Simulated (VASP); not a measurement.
Output of a VASP run:

**OUTCAR**
```
 ion  position               nearest neighbor table
   1  0.250  0.250  0.250-   3 2.75   3 2.75   3 2.75   3 2.75   2 3.17   2 3.17   2 3.17   2 3.17
                             2 3.17   2 3.17
   2  0.750  0.750  0.750-   3 2.75   3 2.75   3 2.75   3 2.75   1 3.17   1 3.17   1 3.17   1 3.17
                             1 3.17   1 3.17
   3  0.000  0.000  0.000-   1 2.75   2 2.75   2 2.75   2 2.75   2 2.75   1 2.75   1 2.75   1 2.75
  LATTYP: Found a face centered cubic cell.
 ALAT       =     6.3447088740
 Subroutine PRICEL returns:
 Original cell was already a primitive cell.
 Subroutine GETGRP returns: Found 48 space group operations
The static configuration has the point symmetry O_h .
The dynamic configuration has the point symmetry O_h .
 Subroutine INISYM returns: Found 48 space group operations
 Subroutine IBZKPT returns following result:
 Found     29 irreducible k-points:

 Following reciprocal coordinates:
            Coordinates               Weight
  0.000000  0.000000  0.000000      1.000000
  0.125000  0.000000  0.000000      8.000000
  0.250000  0.000000  0.000000      8.000000
  0.375000  0.000000  0.000000      8.000000
  0.500000  0.000000  0.000000      4.000000
  0.125000  0.125000  0.000000      6.000000
  0.250000  0.125000  0.000000     24.000000
  0.375000  0.125000  0.000000     24.000000
  0.500000  0.125000  0.000000     24.000000
 -0.375000  0.125000  0.000000     24.000000
 -0.250000  0.125000  0.000000     24.000000
 -0.125000  0.125000  0.000000     12.000000
  0.250000  0.250000  0.000000      6.000000
  0.375000  0.250000  0.000000     24.000000
  0.500000  0.250000  0.000000     24.000000
 -0.375000  0.250000  0.000000     24.000000
 -0.250000  0.250000  0.000000     12.000000
  0.375000  0.375000  0.000000      6.000000
  0.500000  0.375000  0.000000     24.000000
 -0.375000  0.375000  0.000000     12.000000
  0.500000  0.500000  0.000000      3.000000
  0.375000  0.250000  0.125000     24.000000
  0.500000  0.250000  0.125000     48.000000
 -0.375000  0.250000  0.125000     24.000000
  0.500000  0.375000  0.125000     24.000000
 -0.375000  0.375000  0.125000     48.000000
 -0.250000  0.375000  0.125000     24.000000
 -0.375000  0.500000  0.125000     12.000000
 -0.250000  0.500000  0.250000      6.000000
   k-points           NKPTS =     29   k-points in BZ     NKDIM =     29   number of bands    NBANDS=     13
   number of dos      NEDOS =    301   number of ions     NIONS =      3
   total plane-waves  NPLWV =  27000
   dimension x,y,z NGX =    30 NGY =   30 NGZ =   30
   dimension x,y,z NGXF=    60 NGYF=   60 NGZF=   60
   ions per type =               2   1
   PREC   = accura    normal or accurate (medium, high low for compatibility)
   ISTART =      0    job   : 0-new  1-cont  2-samecut
   ICHARG =      2    charge: 1-file 2-atom 10-const
   ISPIN  =      1    spin polarized calculation?
   LNONCOLLINEAR =      F non collinear calculations
   LSORBIT =      F    spin-orbit coupling
   INIWAV =      1    electr: 0-lowe 1-rand  2-diag
   ENCUT  =  400.0 eV  29.40 Ry    5.42 a.u.   7.32  7.32  7.32*2*pi/ulx,y,z
   NELM   =    100;   NELMIN=  2; NELMDL= -5     # of ELM steps
   EDIFF  = 0.1E-05   stopping-criterion for ELM
   LREAL  =      F    real-space projection
   NLSPLINE    = F    spline interpolate recip. space projectors
   LMAXMIX     =    4 max onsite mixed and CHGCAR
   VOSKOWN=      0    Vosko Wilk Nusair interpolation
   EDIFFG = -.2E-01   stopping-criterion for IOM
   NSW    =     60    number of steps for IOM
   NBLOCK =      1;   KBLOCK =     60    inner block; outer block
   IBRION =      2    ionic relax: 0-MD 1-quasi-New 2-CG
   NFREE  =      1    steps in history (QN), initial steepest desc. (CG)
   ISIF   =      3    stress and relaxation
   ISYM   =      2    0-nonsym 1-usesym 2-fastsym
   TEIN   =    0.0    initial temperature
   TEBEG  =    0.0;   TEEND  =   0.0 temperature during run
   SMASS  =  -3.00    Nose mass-parameter (am)
   PSTRESS=    0.0 pullay stress
   NELECT =      18.0000    total number of electrons
...
```

### OSZICAR
```
       N       E                     dE             d eps       ncg     rms          rms(c)
DAV:   1     0.718054331813E+02    0.71805E+02   -0.80038E+03   764   0.197E+03
DAV:   2    -0.917524248537E+00   -0.72723E+02   -0.70427E+02   769   0.368E+02
DAV:   3    -0.951244727304E+01   -0.85949E+01   -0.84491E+01   929   0.925E+01
DAV:   4    -0.976380223346E+01   -0.25135E+00   -0.25125E+00   869   0.168E+01
DAV:   5    -0.976915839421E+01   -0.53562E-02   -0.53560E-02   947   0.263E+00    0.333E+00
DAV:   6    -0.933694534384E+01    0.43221E+00   -0.57560E-01   919   0.384E+00    0.171E+00
DAV:   7    -0.924234578605E+01    0.94600E-01   -0.29612E-01   924   0.389E+00    0.508E-01
DAV:   8    -0.924074009230E+01    0.16057E-02   -0.15751E-02   899   0.217E+00    0.113E-01
DAV:   9    -0.924045163310E+01    0.28846E-03   -0.13585E-03   954   0.700E-01    0.265E-02
DAV:  10    -0.924044220309E+01    0.94300E-05   -0.83291E-05   824   0.725E-02    0.762E-03
DAV:  11    -0.924044513338E+01   -0.29303E-05   -0.84459E-06   899   0.361E-02    0.406E-03
DAV:  12    -0.924044489686E+01    0.23652E-06   -0.19163E-06   581   0.173E-02
   1 F= -.92404449E+01 E0= -.92405309E+01  d E =-.924044E+01
       N       E                     dE             d eps       ncg     rms          rms(c)
DAV:   1    -0.924522407395E+01   -0.47789E-02   -0.61963E-02   929   0.471E+00    0.376E-01
DAV:   2    -0.924175030122E+01    0.34738E-02   -0.59712E-03   899   0.136E+00    0.189E-01
DAV:   3    -0.924082341643E+01    0.92688E-03   -0.11964E-03   924   0.540E-01    0.574E-02
DAV:   4    -0.924071518396E+01    0.10823E-03   -0.85729E-05   889   0.149E-01    0.201E-02
DAV:   5    -0.924071133479E+01    0.38492E-05   -0.25266E-06   769   0.176E-02    0.686E-03
DAV:   6    -0.924071116999E+01    0.16480E-06   -0.31608E-07   397   0.106E-02
   2 F= -.92407112E+01 E0= -.92407955E+01  d E =-.266273E-03
```

### OUTCAR
```
------------------------ aborting loop because EDIFF is reached ----------------------------------------
  FORCE on cell =-STRESS in cart. coord.  units (eV):
  Direction    XX          YY          ZZ          XY          YZ          ZX
  --------------------------------------------------------------------------------------
  Total        0.0040084      0.0040084      0.0040084     -0.0000000      0.0000000      0.0000000
  in kB        0.1000558      0.1000558      0.1000558     -0.0000000      0.0000000      0.0000000
  external PRESSURE =       0.1000558 kB  Pullay stress =       0.0000000 kB
  volume of cell :       64.19
      direct lattice vectors                 reciprocal lattice vectors
    -0.000000000  3.177867295  3.177867295    -0.157338225  0.157338225  0.157338225
     3.177867295  0.000000000  3.177867295     0.157338225 -0.157338225  0.157338225
     3.177867295  3.177867295 -0.000000000     0.157338225  0.157338225 -0.157338225
  FREE ENERGIE OF THE ION-ELECTRON SYSTEM (eV)
  ---------------------------------------------------
  free  energy   TOTEN  =        -9.2407111700 eV

  energy  without entropy=       -9.2409642039  energy(sigma->0) =       -9.24079551

 reached required accuracy - stopping structural energy minimisation
```
(Selected blocks of OUTCAR.)

**POSCAR**
```
Mg2Ge
1
    0.0000000000     3.1723544370     3.1723544370
    3.1723544370     0.0000000000     3.1723544370
    3.1723544370     3.1723544370    -0.0000000000
Mg Ge
2 1
Direct
  0.2500000000   0.2500000000   0.2500000000
  0.7500000000   0.7500000000   0.7500000000
  1.0000000000   1.0000000000   1.0000000000
```

Problem. Reconstruct the remaining input files.

Solution. This is not unique; one that fits is the input of the run itself, PBEsol GGA, plane waves, VASP's PBE PAW potentials (set 64).

File KPOINTS:
```
Automatic mesh
0
Gamma
8 8 8
0 0 0
```

INCAR:
```
ALGO = Normal
EDIFF = 1E-6
EDIFFG = -0.02
ENCUT = 400
GGA = PS
IBRION = 2
ISIF = 3
ISMEAR = 1
LASPH = .TRUE.
LCHARG = .FALSE.
LMAXMIX = 4
LREAL = .FALSE.
LWAVE = .FALSE.
NELM = 100
NSW = 60
PREC = Accurate
SIGMA = 0.1
SYSTEM = Mg2Ge
```

POTCAR, in this order: Mg Ge_d (PBE.64 set). Program: vasp_std.

The compound is Mg2Ge in the antifluorite structure. This run relaxes it. Symmetry was kept, so distortions that lower it aren't found. The start is the result of an earlier pass.
